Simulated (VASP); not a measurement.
Here is the system:

```yaml
crystal:
  lattice:
    - [0.00000, 3.15121, 3.15121]
    - [3.15121, 0.00000, 3.15121]
    - [3.15121, 3.15121, 0.00000]
  atoms:
    - { symbol: Sr, position: [0.00000, 0.00000, 0.00000] }
    - { symbol: Se, position: [0.50000, 0.50000, 0.50000] }
```

Method: PBE GGA, VASP's PBE PAW potentials (set 64) (plane waves; VASP). Numerical set-up: 520 eV cut-off, 8×8×8 Γ-centred mesh, tetrahedra with Blöchl corrections, potentials Sr_sv Se.

### Question
Predict the energy per atom (σ→0), band gap (on the k-mesh) with the smallest direct gap where there is one.

### Answer

The band gap (on the k-mesh) comes out as 2.23 eV, the smallest direct gap (on the k-mesh) comes out as 2.81 eV and the energy per atom (σ→0) comes out as -447.3 kJ/mol of atoms.

Total energies compare only between runs with the same potentials, cut-off and functional.

The compound is SrSe in the rock salt structure. It was relaxed first.
